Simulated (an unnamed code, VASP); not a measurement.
# SiTe2: VASP beside the unnamed code

One calculation is typed for both programs; each brings its own data sets. How far apart do they land? The cell is taken from a series of runs on this material, whose earlier steps may have relaxed, scaled, displaced or heated it; both programs get it as it stands.

Program: the unnamed code. Level of theory: plane waves, with VASP 6.6.1 beside it; PBE. Results are calculated unless marked as measured.

## (1) Set-up

The cell holds 3 atoms: 1 Si and 2 Te. Its edges and angles: a = 3.685 Å, b = 3.605 Å, c = 31.000 Å, α = 90.0°, β = 90.0°, γ = 120.7°. Vacuum lies along c.

Coordinates:

```xyz
3
Lattice="3.6854 0.0000 0.0000 -1.8427 3.0987 0.0000 0.0000 0.0000 31.0000" Properties=species:S:1:pos:R:3
Si    0.0000    2.0491   10.0000
Te    1.8427    1.0413   11.8885
Te    1.8427    1.0413    8.1115
```

## (2) VASP: zone-centre phonons, PBE

Second derivatives magnify differences that forces hide, and they need a tight electronic threshold.

Lines of VASP's logs that name or quote its potential files are left out.

INCAR

```
SYSTEM = SiTe2
PREC = Accurate
ENCUT = 500
EDIFF = 1E-08
NELM = 120
ISMEAR = 1
SIGMA = 0.2
LREAL = .FALSE.
ALGO = Normal
GGA = PE
NBANDS = 14
LORBIT = 11
LWAVE = .FALSE.
LCHARG = .FALSE.
ISIF = 2
IBRION = 8
LASPH = .TRUE.
GGA_COMPAT = .FALSE.
NELMDL = -8
KPAR = 2
```

POSCAR

```
SiTe2
1.0
    3.6853824772      0.0000000000      0.0000000000
   -1.8426912386      3.0986746096      0.0000000000
    0.0000000000      0.0000000000     31.0000000000
Si Te
1 2
Direct
    0.3306349752      0.6612699504      0.3225806452
    0.6680158457      0.3360316915      0.3835011921
    0.6680158457      0.3360316915      0.2616600983
```

KPOINTS

```
Automatic mesh
0
Gamma
15 15 1
0 0 0
```

PAW data sets: Si and Te (PBE family, release 64).

Run with:

```console
> mpirun -np 2 vasp_std
```

Numbers of over 12 decimals in the logs are rounded to 6 here.

What it wrote:

```text
[banner, memory and clock lines left out]
running    2 mpi-ranks, on    1 nodes
 distrk:  each k-point on    1 cores,    2 groups
 distr:  one band on    1 cores,    1 groups

 POSCAR found type information on POSCAR SiTe
 POSCAR found :  2 types and       3 ions
 LDA part: xc-table for (Slater+PW92), standard interpolation
 POSCAR, INCAR and KPOINTS ok, starting setup
 FFT: planning ... GRIDC
 FFT: planning ... GRID_SOFT
 FFT: planning ... GRID
 WAVECAR not read
 entering main loop
       N       E                     dE             d eps       ncg     rms          rms(c)
DAV:   1     0.101101023782E+03    0.10110E+03   -0.43138E+03  1792   0.739E+02
DAV:   2    -0.994987088227E+00   -0.10210E+03   -0.93962E+02  2914   0.121E+02
DAV:   3    -0.106057714688E+02   -0.96108E+01   -0.94485E+01  2436   0.464E+01
DAV:   4    -0.108803906199E+02   -0.27462E+00   -0.27405E+00  2416   0.973E+00
DAV:   5    -0.108896875163E+02   -0.92969E-02   -0.92963E-02  2842   0.191E+00
DAV:   6    -0.108898222584E+02   -0.13474E-03   -0.13474E-03  2598   0.180E-01
DAV:   7    -0.108898265625E+02   -0.43040E-05   -0.43043E-05  2906   0.318E-02
DAV:   8    -0.108898266411E+02   -0.78623E-07   -0.78348E-07  2622   0.327E-03    0.818E+00
DAV:   9    -0.108201935167E+02    0.69633E-01   -0.83300E-02  2266   0.211E+00    0.454E+00
DAV:  10    -0.108096091828E+02    0.10584E-01   -0.44865E-02  2436   0.122E+00    0.594E-01
DAV:  11    -0.108094036277E+02    0.20556E-03   -0.38031E-03  2368   0.389E-01    0.295E-01
DAV:  12    -0.108091644099E+02    0.23922E-03   -0.52362E-04  2626   0.137E-01    0.104E-01
DAV:  13    -0.108090605768E+02    0.10383E-03   -0.12161E-04  2380   0.612E-02    0.222E-02
DAV:  14    -0.108090745776E+02   -0.14001E-04   -0.23343E-05  2448   0.247E-02    0.184E-02
[...]
DAV:  21    -0.108093444979E+02   -0.40162E-05   -0.68141E-08  2198   0.806E-04    0.143E-04
DAV:  22    -0.108093462120E+02   -0.17142E-05   -0.19966E-08  2234   0.409E-04    0.225E-04
DAV:  23    -0.108093474055E+02   -0.11934E-05   -0.16123E-08  2138   0.330E-04    0.991E-05
DAV:  24    -0.108093479527E+02   -0.54727E-06   -0.43240E-09  1868   0.191E-04    0.461E-05
DAV:  25    -0.108093482028E+02   -0.25003E-06   -0.10469E-09  1588   0.114E-04    0.515E-05
DAV:  26    -0.108093482368E+02   -0.34015E-07    0.44751E-10  1702   0.402E-05    0.245E-05
DAV:  27    -0.108093482621E+02   -0.25333E-07    0.52148E-10  1372   0.323E-05    0.778E-06
DAV:  28    -0.108093482657E+02   -0.36183E-08    0.61128E-10  1562   0.139E-05
   1 F= -.10809348E+02 E0= -.10810599E+02  d E =0.375166E-02
 Linear response reoptimize wavefunctions to high precision
DAV:   1    -0.108093482665E+02   -0.79251E-09    0.61856E-10  1630   0.632E-06
DAV:   2    -0.108093482665E+02    0.20009E-10    0.62092E-10  1502   0.290E-06
 Linear response DOF=           6
 Linear response progress:
  Degree of freedom:   1/  6
       N       E                     dE             d eps       ncg     rms          rms(c)
RMM:   1    -0.165525423102E-01   -0.16553E-01    0.58367E-03  7341   0.735E-01
RMM:   2    -0.149373539451E-01    0.16152E-02   -0.10605E-03  5045   0.180E-01    0.654E-02
RMM:   3    -0.149264755895E-01    0.10878E-04   -0.46273E-05  5038   0.422E-02    0.374E-02
RMM:   4    -0.149337331971E-01   -0.72576E-05   -0.15080E-05  5094   0.245E-02    0.445E-03
RMM:   5    -0.149273276382E-01    0.64056E-05   -0.85189E-07  5378   0.630E-03    0.175E-03
RMM:   6    -0.149225745845E-01    0.47531E-05   -0.81918E-08  5472   0.157E-03    0.546E-04
RMM:   7    -0.149228536735E-01   -0.27909E-06   -0.99352E-09  5482   0.575E-04    0.133E-04
RMM:   8    -0.149234204053E-01   -0.56673E-06   -0.61849E-09  5619   0.187E-04    0.322E-05
RMM:   9    -0.149233127330E-01    0.10767E-06   -0.18274E-09  5638   0.671E-05    0.136E-05
RMM:  10    -0.149232664231E-01    0.46310E-07    0.10025E-10  5786   0.198E-05    0.296E-06
RMM:  11    -0.149232722220E-01   -0.57989E-08   -0.24405E-10  5529   0.944E-06    0.783E-07
 first order change of Fermi-energy   0.35373E-04
 force on displaced ion       1 direction 1 :  -2.045   0.003   0.000
 Linear response progress:
  Degree of freedom:   2/  6
       N       E                     dE             d eps       ncg     rms          rms(c)
RMM:   1    -0.163046753041E-01   -0.16305E-01    0.34353E-03  4143   0.722E-01
RMM:   2    -0.146109760280E-01    0.16937E-02   -0.10425E-03  2839   0.177E-01    0.628E-02
RMM:   3    -0.145950346355E-01    0.15941E-04   -0.45670E-05  2845   0.417E-02    0.360E-02
RMM:   4    -0.145958412712E-01   -0.80664E-06   -0.15004E-05  2959   0.242E-02    0.435E-03
RMM:   5    -0.145890985929E-01    0.67427E-05   -0.86919E-07  3088   0.614E-03    0.172E-03
RMM:   6    -0.145843126900E-01    0.47859E-05   -0.78661E-08  3086   0.158E-03    0.523E-04
RMM:   7    -0.145843938905E-01   -0.81200E-07   -0.79167E-09  3113   0.550E-04    0.139E-04
RMM:   8    -0.145850111560E-01   -0.61727E-06   -0.20435E-09  3130   0.199E-04    0.401E-05
RMM:   9    -0.145849394257E-01    0.71730E-07    0.46592E-09  3184   0.667E-05    0.154E-05
RMM:  10    -0.145848576491E-01    0.81777E-07    0.35812E-11  3258   0.292E-05    0.614E-06
RMM:  11    -0.145848703669E-01   -0.12718E-07   -0.16392E-09  3301   0.172E-05    0.404E-06
RMM:  12    -0.145848705101E-01   -0.14326E-09   -0.17621E-09  3290   0.222E-05    0.212E-06
 first order change of Fermi-energy  -0.14498E-01
 force on displaced ion       1 direction 2 :   0.000  -2.178   0.000
 Linear response progress:
  Degree of freedom:   3/  6
       N       E                     dE             d eps       ncg     rms          rms(c)
RMM:   1    -0.341619742946E-01   -0.34162E-01    0.46731E-02  4522   0.926E-01
RMM:   2    -0.317218185889E-01    0.24402E-02   -0.21865E-03  2904   0.276E-01    0.156E-01
RMM:   3    -0.317498998305E-01   -0.28081E-04   -0.16117E-04  2889   0.737E-02    0.755E-02
RMM:   4    -0.318074681442E-01   -0.57568E-04   -0.38290E-05  3181   0.296E-02    0.282E-02
RMM:   5    -0.317824368455E-01    0.25031E-04   -0.18894E-05  3081   0.161E-02    0.104E-02
RMM:   6    -0.317919144068E-01   -0.94776E-05   -0.15119E-06  3095   0.797E-03    0.450E-03
RMM:   7    -0.317894862479E-01    0.24282E-05   -0.15018E-07  3179   0.212E-03    0.571E-04
RMM:   8    -0.317911790883E-01   -0.16928E-05   -0.64706E-08  3211   0.952E-04    0.256E-04
RMM:   9    -0.317915288521E-01   -0.34976E-06   -0.16072E-08  3268   0.453E-04    0.156E-04
RMM:  10    -0.317910134220E-01    0.51543E-06   -0.25345E-08  3132   0.434E-04    0.771E-05
RMM:  11    -0.317910430775E-01   -0.29656E-07   -0.15307E-08  3346   0.335E-04    0.507E-05
RMM:  12    -0.317910396947E-01    0.33828E-08   -0.24450E-08  3367   0.278E-04    0.281E-05
 first order change of Fermi-energy  -0.58023E-05
 force on displaced ion       1 direction 3 :   0.000  -0.000  -1.692
 Linear response progress:
  Degree of freedom:   4/  6
       N       E                     dE             d eps       ncg     rms          rms(c)
RMM:   1    -0.387661092398E-01   -0.38766E-01    0.30205E-02  7457   0.983E-01
RMM:   2    -0.383899231297E-01    0.37619E-03   -0.16996E-03  5104   0.259E-01    0.466E-02
RMM:   3    -0.384137065847E-01   -0.23783E-04   -0.96891E-05  5121   0.596E-02    0.353E-02
RMM:   4    -0.384166286745E-01   -0.29221E-05   -0.86238E-06  5412   0.194E-02    0.200E-02
RMM:   5    -0.384262714636E-01   -0.96428E-05   -0.26848E-06  5215   0.115E-02    0.232E-03
RMM:   6    -0.384229024440E-01    0.33690E-05   -0.17206E-07  5607   0.293E-03    0.896E-04
RMM:   7    -0.384204258637E-01    0.24766E-05   -0.41705E-08  5519   0.792E-04    0.262E-04
RMM:   8    -0.384203387355E-01    0.87128E-07   -0.38919E-08  5710   0.244E-04    0.189E-04
RMM:   9    -0.384204981478E-01   -0.15941E-06   -0.58340E-08  5588   0.109E-04    0.685E-05
RMM:  10    -0.384206896324E-01   -0.19148E-06   -0.20501E-08  5804   0.480E-05    0.155E-05
RMM:  11    -0.384206967741E-01   -0.71417E-08    0.99899E-09  5689   0.192E-05    0.233E-06
 first order change of Fermi-energy  -0.28709E-05
 force on displaced ion       2 direction 1 :  -1.038  -0.010   0.003
 Linear response progress:
  Degree of freedom:   5/  6
       N       E                     dE             d eps       ncg     rms          rms(c)
RMM:   1    -0.379201821681E-01   -0.37920E-01    0.27929E-02  4247   0.967E-01
RMM:   2    -0.375222876374E-01    0.39789E-03   -0.16384E-03  2897   0.253E-01    0.446E-02
RMM:   3    -0.375383538261E-01   -0.16066E-04   -0.90594E-05  2894   0.582E-02    0.335E-02
RMM:   4    -0.375352933746E-01    0.30605E-05   -0.48646E-06  3067   0.188E-02    0.197E-02
RMM:   5    -0.375385616286E-01   -0.32683E-05   -0.80986E-06  3116   0.120E-02    0.612E-03
RMM:   6    -0.375332305216E-01    0.53311E-05    0.27576E-06  3120   0.444E-03    0.162E-03
RMM:   7    -0.375290013096E-01    0.42292E-05    0.27787E-07  3130   0.148E-03    0.560E-04
RMM:   8    -0.375268974070E-01    0.21039E-05    0.12632E-07  3217   0.506E-04    0.159E-04
RMM:   9    -0.375270083008E-01   -0.11089E-06    0.36743E-08  3247   0.149E-04    0.863E-05
RMM:  10    -0.375272065377E-01   -0.19824E-06    0.96634E-09  3176   0.679E-05    0.161E-05
RMM:  11    -0.375272161366E-01   -0.95989E-08    0.35457E-08  3284   0.257E-05    0.510E-06
 first order change of Fermi-energy   0.75750E-02
 force on displaced ion       2 direction 2 :  -0.000  -1.115   0.074
 Linear response progress:
  Degree of freedom:   6/  6
       N       E                     dE             d eps       ncg     rms          rms(c)
RMM:   1    -0.828938663564E-01   -0.82894E-01    0.56361E-02  4146   0.107E+00
RMM:   2    -0.820451831012E-01    0.84868E-03   -0.26561E-03  2915   0.308E-01    0.853E-02
RMM:   3    -0.820190352430E-01    0.26148E-04   -0.19873E-04  2974   0.819E-02    0.630E-02
RMM:   4    -0.819955094333E-01    0.23526E-04   -0.47143E-05  3095   0.344E-02    0.267E-02
RMM:   5    -0.819885600474E-01    0.69494E-05   -0.14999E-05  3157   0.172E-02    0.122E-02
RMM:   6    -0.819852272001E-01    0.33328E-05   -0.34134E-06  3091   0.720E-03    0.863E-03
RMM:   7    -0.819892423730E-01   -0.40152E-05   -0.41435E-07  3153   0.343E-03    0.135E-03
RMM:   8    -0.819889642209E-01    0.27815E-06   -0.31348E-08  3168   0.989E-04    0.655E-04
RMM:   9    -0.819900553065E-01   -0.10911E-05   -0.38214E-08  3285   0.704E-04    0.325E-04
RMM:  10    -0.819906634487E-01   -0.60814E-06   -0.65071E-09  3325   0.266E-04    0.203E-04
RMM:  11    -0.819926908541E-01   -0.20274E-05   -0.64413E-08  3242   0.678E-04    0.162E-04
RMM:  12    -0.819927117440E-01   -0.20890E-07    0.73748E-09  3387   0.132E-04    0.126E-04
RMM:  13    -0.819931340939E-01   -0.42235E-06    0.35723E-09  3361   0.244E-04    0.414E-05
RMM:  14    -0.819932711662E-01   -0.13707E-06    0.27590E-08  3544   0.132E-04    0.322E-05
RMM:  15    -0.819932569708E-01    0.14195E-07   -0.36814E-09  3478   0.133E-04    0.262E-05
RMM:  16    -0.819932834295E-01   -0.26459E-07    0.24495E-08  3486   0.296E-05    0.131E-05
RMM:  17    -0.819933209284E-01   -0.37499E-07    0.47142E-09  3469   0.368E-05    0.435E-06
RMM:  18    -0.819933280546E-01   -0.71262E-08    0.15299E-08  3219   0.119E-05    0.279E-06
 first order change of Fermi-energy   0.54999E+00
 force on displaced ion       2 direction 3 :  -0.000   0.052  -3.531
 Linear response finished
```

Parts of OUTCAR (step 2):

```text
ion  position               nearest neighbor table
   1  0.331  0.661  0.323-   2 2.82   3 2.82   2 2.82   3 2.82   2 2.82   3 2.82
   2  0.668  0.336  0.384-   1 2.82   1 2.82   1 2.82
   3  0.668  0.336  0.262-   1 2.82   1 2.82   1 2.82

  LATTYP: Found a base centered orthorhombic cell.
 ALAT       =     3.6853824772
 B/A-ratio  =     1.6816027258
 C/A-ratio  =     8.4116099731

 Subroutine GETGRP returns: Found  4 space group operations
 (whereof  2 operations were pure point group operations)

The static configuration has the point symmetry C_1h.
 The point group associated with its full space group is C_2v.

 Found     64 irreducible k-points:

   k-points           NKPTS =     64   k-points in BZ     NKDIM =     64   number of bands    NBANDS=     14

   dimension x,y,z NGX =    28 NGY =   28 NGZ =  240
   dimension x,y,z NGXF=    56 NGYF=   56 NGZF=  480

   ENCUT  =  500.0 eV  36.75 Ry    6.06 a.u.   6.72  6.57 56.52*2*pi/ulx,y,z

   NELECT =      16.0000    total number of electrons

 k-points in reciprocal lattice and weights: Automatic mesh
   0.00000000  0.00000000  0.00000000       0.004
   0.06666667  0.00000000  0.00000000       0.018
   0.13333333  0.00000000  0.00000000       0.018
   0.20000000  0.00000000  0.00000000       0.018
   0.26666667  0.00000000  0.00000000       0.018
   0.33333333  0.00000000  0.00000000       0.018
   0.40000000  0.00000000  0.00000000       0.018
   0.46666667  0.00000000  0.00000000       0.018
   0.00000000  0.06666667  0.00000000       0.009
[...]
0.00000000  0.46666667  0.00000000       0.009
   0.06666667  0.46666667  0.00000000       0.009

 average (electrostatic) potential at core
       1 -92.2285       2 -96.7669       3 -96.7669

  Total       -0.9073911     -0.7252490      0.0185119      0.0000000      0.0000000      0.0000000
  in kB       -4.1066231     -3.2822939      0.0837801      0.0000000      0.0000000      0.0000000
  external PRESSURE =      -2.4350456 kB  Pullay stress =       0.0000000 kB

  energy-cutoff  :      500.00
  volume of cell :      354.01
      direct lattice vectors                 reciprocal lattice vectors
     3.685382477  0.000000000  0.000000000     0.271342257  0.161359311  0.000000000
    -1.842691239  3.098674610  0.000000000     0.000000000  0.322718622  0.000000000
     0.000000000  0.000000000 31.000000000     0.000000000  0.000000000  0.032258065

 POSITION                                       TOTAL-FORCE (eV/Angst)
 -----------------------------------------------------------------------------------
      0.00000      2.04906     10.00000         0.000000      0.000186      0.000000
      1.84269      1.04125     11.88854         0.000000     -0.000093      0.006071
      1.84269      1.04125      8.11146         0.000000     -0.000093     -0.006071
 -----------------------------------------------------------------------------------
    total drift:                                0.000000     -0.000235     -0.000002

 Eigenvectors and eigenvalues of the dynamical matrix
 ----------------------------------------------------

   1 f  =    4.591047 THz    28.846400 2PiTHz  153.140848 cm-1    18.987037 meV
             X         Y         Z           dx          dy          dz
      0.000000  2.049060 10.000000    -0.000000   -0.947053    0.000000
      1.842691  1.041253 11.888537     0.000000    0.222046   -0.047341
      1.842691  1.041253  8.111463     0.000000    0.222046    0.047341

   2 f  =    4.444930 THz    27.928319 2PiTHz  148.266908 cm-1    18.382745 meV
             X         Y         Z           dx          dy          dz
      0.000000  2.049060 10.000000    -0.949043    0.000000    0.000000
      1.842691  1.041253 11.888537     0.222843    0.000000   -0.000000
      1.842691  1.041253  8.111463     0.222843    0.000000   -0.000000

   3 f  =    4.043126 THz    25.403712 2PiTHz  134.864178 cm-1    16.721019 meV
             X         Y         Z           dx          dy          dz
      0.000000  2.049060 10.000000    -0.000000   -0.000000   -0.949081
      1.842691  1.041253 11.888537     0.000000   -0.007456    0.222636
      1.842691  1.041253  8.111463    -0.000000    0.007456    0.222636

   4 f  =    3.444247 THz    21.640842 2PiTHz  114.887713 cm-1    14.244255 meV
             X         Y         Z           dx          dy          dz
      0.000000  2.049060 10.000000    -0.000000   -0.063605    0.000000
      1.842691  1.041253 11.888537     0.000000    0.014776    0.705520
      1.842691  1.041253  8.111463    -0.000000    0.014776   -0.705520

   5 f  =    1.478691 THz     9.290889 2PiTHz   49.323822 cm-1     6.115372 meV
             X         Y         Z           dx          dy          dz
      0.000000  2.049060 10.000000    -0.000000   -0.000000   -0.009696
      1.842691  1.041253 11.888537     0.000000    0.707067    0.003013
      1.842691  1.041253  8.111463    -0.000000   -0.707067    0.003013

   6 f  =    1.419396 THz     8.918330 2PiTHz   47.345966 cm-1     5.870149 meV
             X         Y         Z           dx          dy          dz
      0.000000  2.049060 10.000000     0.000000    0.000000    0.000000
      1.842691  1.041253 11.888537     0.707107   -0.000000    0.000000
      1.842691  1.041253  8.111463    -0.707107    0.000000    0.000000

   7 f/i=    0.000947 THz     0.005953 2PiTHz    0.031602 cm-1     0.003918 meV
             X         Y         Z           dx          dy          dz
      0.000000  2.049060 10.000000     0.000000   -0.314714    0.000000
      1.842691  1.041253 11.888537     0.000000   -0.671176   -0.000129
      1.842691  1.041253  8.111463     0.000000   -0.671176    0.000129

   8 f/i=    0.001317 THz     0.008274 2PiTHz    0.043923 cm-1     0.005446 meV
             X         Y         Z           dx          dy          dz
      0.000000  2.049060 10.000000     0.315147    0.000000   -0.000000
      1.842691  1.041253 11.888537     0.671075    0.000000   -0.000000
      1.842691  1.041253  8.111463     0.671075    0.000000   -0.000000

   9 f/i=    0.001466 THz     0.009213 2PiTHz    0.048910 cm-1     0.006064 meV
             X         Y         Z           dx          dy          dz
      0.000000  2.049060 10.000000     0.000000    0.000000    0.314882
      1.842691  1.041253 11.888537     0.000000   -0.000701    0.671137
      1.842691  1.041253  8.111463     0.000000    0.000701    0.671137

 ELASTIC MODULI CONTR FROM IONIC RELAXATION (kBar)
 Direction    XX          YY          ZZ          XY          YZ          ZX
 --------------------------------------------------------------------------------
 XX         -17.8435    -16.1497    -56.9212     -0.0000     -0.0000     -0.0000
 YY         -16.1497    -33.0137    -70.1321     -0.0000     -0.0000     -0.0000
 ZZ         -56.9212    -70.1321   -200.4141     -0.0000     -0.0000     -0.0000
 XY          -0.0000     -0.0000     -0.0000    -21.6873     -0.0000     -0.0000
 YZ          -0.0000      0.0000     -0.0000     -0.0000     -0.0250      0.0000
 ZX          -0.0000     -0.0000     -0.0000     -0.0000      0.0000    -65.9573
 --------------------------------------------------------------------------------
```

(Part 1 of 2 ends here.)

[Lines on the potential files, build, host, timing and source positions are cut from VASP's logs without a mark.]

[Logs are printed without paths, hosts, clocks, repeated set-up lines and the standing remarks that a program may print on its own settings, such as how far it seeks lower states.]

[Hosts, paths, dates, database ids (printed as entryN), source tags and the programs' standing remarks are cut or masked in the printed files.]

[VASP runs that did not converge can be left out without a line of their own.]
